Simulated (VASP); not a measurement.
Method: PBE GGA with D3 dispersion (Becke-Johnson damping), VASP's PBE PAW potentials (set 64) (plane waves; VASP).

VASP input:

### KPOINTS
```
Automatic
0
G
 6 6 4
```

### INCAR
```
SYSTEM = HfS2
PREC = Accurate
ENCUT = 520
EDIFF = 1E-6
NELM = 100
ALGO = Normal
LREAL = .FALSE.
LASPH = .TRUE.
ISMEAR = 0
SIGMA = 0.05
GGA = PE
IVDW = 12
LMAXMIX = 6
LWAVE = .FALSE.
LCHARG = .FALSE.
IBRION = 2
ISIF = 3
NSW = 60
EDIFFG = -0.02
```

POSCAR:
```
HfS2
1
    1.8039600532    -3.1245502551     0.0000000000
    1.8039600532     3.1245502551    -0.0000000000
    0.0000000000     0.0000000000     5.8114539684
Hf S
1 2
Direct
  0.0000000000   0.0000000000   0.0000000000
  0.3333330000   0.6666670000   0.2491330995
  0.6666670000   0.3333330000   0.7508669005
```

POTCAR, in this order: Hf_pv S (PBE.64 set). Program: vasp_std.

Output

OSZICAR:
```
       N       E                     dE             d eps       ncg     rms          rms(c)
DAV:   1     0.952999693761E+02    0.95300E+02   -0.11138E+04   720   0.131E+03
DAV:   2    -0.192161451983E+02   -0.11452E+03   -0.11256E+03   923   0.264E+02
DAV:   3    -0.245732348087E+02   -0.53571E+01   -0.53462E+01  1000   0.513E+01
DAV:   4    -0.246398918508E+02   -0.66657E-01   -0.66639E-01   937   0.651E+00
DAV:   5    -0.246413214830E+02   -0.14296E-02   -0.14295E-02  1021   0.895E-01    0.505E+01
DAV:   6    -0.229658728266E+02    0.16754E+01   -0.56101E+00   860   0.119E+01    0.377E+01
DAV:   7    -0.229203882239E+02    0.45485E-01   -0.17576E+00   937   0.836E+00    0.352E+00
DAV:   8    -0.228660478562E+02    0.54340E-01   -0.26226E-01   860   0.330E+00    0.186E+00
DAV:   9    -0.228628384076E+02    0.32094E-02   -0.32614E-02  1009   0.114E+00    0.800E-01
DAV:  10    -0.228628740074E+02   -0.35600E-04   -0.28889E-03   958   0.322E-01    0.328E-01
DAV:  11    -0.228629709782E+02   -0.96971E-04   -0.65443E-04   974   0.155E-01    0.364E-01
DAV:  12    -0.228629260022E+02    0.44976E-04   -0.17714E-04   944   0.730E-02    0.721E-02
DAV:  13    -0.228629272415E+02   -0.12393E-05   -0.93062E-06   944   0.224E-02    0.924E-03
DAV:  14    -0.228629275392E+02   -0.29766E-06   -0.11143E-06   705   0.724E-03
   1 F= -.23874977E+02 E0= -.23874977E+02  d E =-.238750E+02
       N       E                     dE             d eps       ncg     rms          rms(c)
DAV:   1    -0.228603530966E+02    0.25741E-02   -0.29468E-02   804   0.119E+00    0.343E-01
DAV:   2    -0.228598234156E+02    0.52968E-03   -0.15684E-03   832   0.282E-01    0.995E-02
DAV:   3    -0.228596536943E+02    0.16972E-03   -0.23530E-04   888   0.109E-01    0.523E-02
DAV:   4    -0.228596215318E+02    0.32162E-04   -0.85545E-05   958   0.654E-02    0.598E-02
DAV:   5    -0.228596232866E+02   -0.17548E-05   -0.32926E-06   892   0.127E-02    0.303E-02
DAV:   6    -0.228596245384E+02   -0.12518E-05   -0.41950E-06   958   0.142E-02    0.555E-03
DAV:   7    -0.228596245423E+02   -0.38742E-08   -0.18978E-07   549   0.347E-03
   2 F= -.23875240E+02 E0= -.23875240E+02  d E =-.262665E-03
       N       E                     dE             d eps       ncg     rms          rms(c)
DAV:   1    -0.228575523746E+02    0.20722E-02   -0.14131E-02   783   0.822E-01    0.238E-01
DAV:   2    -0.228572967264E+02    0.25565E-03   -0.75427E-04   776   0.195E-01    0.691E-02
DAV:   3    -0.228572152050E+02    0.81521E-04   -0.11284E-04   874   0.756E-02    0.359E-02
DAV:   4    -0.228571999830E+02    0.15222E-04   -0.41465E-05   965   0.455E-02    0.413E-02
DAV:   5    -0.228572012433E+02   -0.12604E-05   -0.14727E-06   706   0.878E-03    0.211E-02
DAV:   6    -0.228572023013E+02   -0.10580E-05   -0.18808E-06   671   0.995E-03    0.417E-03
DAV:   7    -0.228572023039E+02   -0.26034E-08   -0.18330E-07   430   0.361E-03
   3 F= -.23875293E+02 E0= -.23875293E+02  d E =-.315785E-03
       N       E                     dE             d eps       ncg     rms          rms(c)
DAV:   1    -0.228567456548E+02    0.45665E-03   -0.47756E-03   734   0.391E-01    0.479E-02
DAV:   2    -0.228567414631E+02    0.41917E-05   -0.22208E-04   769   0.103E-01    0.470E-02
DAV:   3    -0.228567373190E+02    0.41442E-05   -0.69004E-06  1000   0.193E-02    0.269E-02
DAV:   4    -0.228567339904E+02    0.33286E-05   -0.74884E-06   846   0.168E-02    0.960E-03
DAV:   5    -0.228567339692E+02    0.21174E-07   -0.82729E-07   416   0.682E-03
   4 F= -.23875419E+02 E0= -.23875419E+02  d E =-.126368E-03
       N       E                     dE             d eps       ncg     rms          rms(c)
DAV:   1    -0.228553211108E+02    0.14129E-02   -0.42971E-02   720   0.117E+00    0.144E-01
DAV:   2    -0.228552916208E+02    0.29490E-04   -0.20215E-03   755   0.311E-01    0.139E-01
DAV:   3    -0.228552554729E+02    0.36148E-04   -0.62119E-05   979   0.581E-02    0.795E-02
DAV:   4    -0.228552265207E+02    0.28952E-04   -0.67144E-05   839   0.505E-02    0.281E-02
DAV:   5    -0.228552254992E+02    0.10215E-05   -0.81627E-06  1000   0.203E-02    0.115E-02
DAV:   6    -0.228552260766E+02   -0.57740E-06   -0.10119E-06   521   0.780E-03
   5 F= -.23875699E+02 E0= -.23875699E+02  d E =-.405516E-03
       N       E                     dE             d eps       ncg     rms          rms(c)
DAV:   1    -0.228521297539E+02    0.30957E-02   -0.17237E-01   720   0.235E+00    0.284E-01
DAV:   2    -0.228520050755E+02    0.12468E-03   -0.81127E-03   755   0.624E-01    0.279E-01
DAV:   3    -0.228518611913E+02    0.14388E-03   -0.24884E-04   986   0.116E-01    0.159E-01
DAV:   4    -0.228517453981E+02    0.11579E-03   -0.27046E-04   839   0.101E-01    0.564E-02
DAV:   5    -0.228517403582E+02    0.50399E-05   -0.32457E-05   993   0.405E-02    0.230E-02
DAV:   6    -0.228517413349E+02   -0.97672E-06   -0.45110E-06   908   0.155E-02
   6 F= -.23875798E+02 E0= -.23875798E+02  d E =-.505262E-03
       N       E                     dE             d eps       ncg     rms          rms(c)
DAV:   1    -0.228530935624E+02   -0.13532E-02   -0.21414E-02   720   0.830E-01    0.103E-01
DAV:   2    -0.228530822324E+02    0.11330E-04   -0.10109E-03   769   0.220E-01    0.103E-01
DAV:   3    -0.228530650778E+02    0.17155E-04   -0.30202E-05   993   0.404E-02    0.593E-02
DAV:   4    -0.228530505428E+02    0.14535E-04   -0.33033E-05   839   0.355E-02    0.217E-02
DAV:   5    -0.228530493039E+02    0.12389E-05   -0.43997E-06   944   0.148E-02    0.816E-03
DAV:   6    -0.228530487412E+02    0.56273E-06   -0.50199E-07   381   0.562E-03
   7 F= -.23875834E+02 E0= -.23875834E+02  d E =-.540382E-03
       N       E                     dE             d eps       ncg     rms          rms(c)
DAV:   1    -0.228526182693E+02    0.43103E-03   -0.84599E-03   720   0.610E-01    0.736E-02
DAV:   2    -0.228525293637E+02    0.88906E-04   -0.44188E-04   867   0.150E-01    0.560E-02
DAV:   3    -0.228525132927E+02    0.16071E-04   -0.37860E-05   964   0.375E-02    0.241E-02
DAV:   4    -0.228525076513E+02    0.56414E-05   -0.82386E-06   874   0.172E-02    0.109E-02
DAV:   5    -0.228525066928E+02    0.95848E-06   -0.25639E-06   614   0.107E-02
   8 F= -.23875940E+02 E0= -.23875940E+02  d E =-.106232E-03
       N       E                     dE             d eps       ncg     rms          rms(c)
DAV:   1    -0.228517377231E+02    0.76993E-03   -0.76454E-02   720   0.183E+00    0.221E-01
DAV:   2    -0.228509397589E+02    0.79796E-03   -0.39994E-03   860   0.452E-01    0.164E-01
DAV:   3    -0.228507963327E+02    0.14343E-03   -0.34873E-04   972   0.113E-01    0.715E-02
DAV:   4    -0.228507473924E+02    0.48940E-04   -0.74112E-05   916   0.510E-02    0.332E-02
DAV:   5    -0.228507377620E+02    0.96304E-05   -0.24188E-05   902   0.316E-02    0.187E-02
DAV:   6    -0.228507392709E+02   -0.15089E-05   -0.32232E-06   789   0.128E-02    0.795E-03
DAV:   7    -0.228507394193E+02   -0.14839E-06   -0.30005E-07   381   0.361E-03
   9 F= -.23876126E+02 E0= -.23876126E+02  d E =-.292849E-03
```

### OUTCAR
```
------------------------ aborting loop because EDIFF is reached ----------------------------------------
 Edisp (eV)   -1.02539
  FORCE on cell =-STRESS in cart. coord.  units (eV):
  Direction    XX          YY          ZZ          XY          YZ          ZX
  --------------------------------------------------------------------------------------
  Total       0.00166     0.00166    -0.03113    -0.00000     0.00000     0.00000
  in kB       0.04108     0.04108    -0.77008    -0.00000     0.00000     0.00000
  external pressure =       -0.23 kB  Pullay stress =        0.00 kB
  volume of cell :       64.77
      direct lattice vectors                 reciprocal lattice vectors
     1.801160288 -3.119700920 -0.000000000     0.277598836 -0.160271774  0.000000000
     1.801160288  3.119700920 -0.000000000     0.277598836  0.160271774  0.000000000
    -0.000000000  0.000000000  5.762974299     0.000000000  0.000000000  0.173521510
  FREE ENERGIE OF THE ION-ELECTRON SYSTEM (eV)
  ---------------------------------------------------
  free  energy   TOTEN  =       -23.8761263605 eV

  energy  without entropy=      -23.8761263605  energy(sigma->0) =      -23.87612636

 reached required accuracy - stopping structural energy minimisation
```
(Selected blocks of OUTCAR.)

**CONTCAR**
```
HfS2
   1.00000000000000
     1.8011602879531330   -3.1197009204374795   -0.0000000000000000
     1.8011602879531330    3.1197009204374795   -0.0000000000000000
    -0.0000000000000000    0.0000000000000000    5.7629742989823276
  Hf              S
     1     2
Direct
     1.0000000000000000    0.0000000000000000    0.0000000000000000
     0.3333330000000032    0.6666669999999968    0.2519610761836533
     0.6666669999999968    0.3333330000000032    0.7480389238163467
```

The compound is HfS2 in the 1T layered structure. This run relaxes it. Symmetry was kept, so distortions that lower it aren't found. The start is the result of an earlier pass.
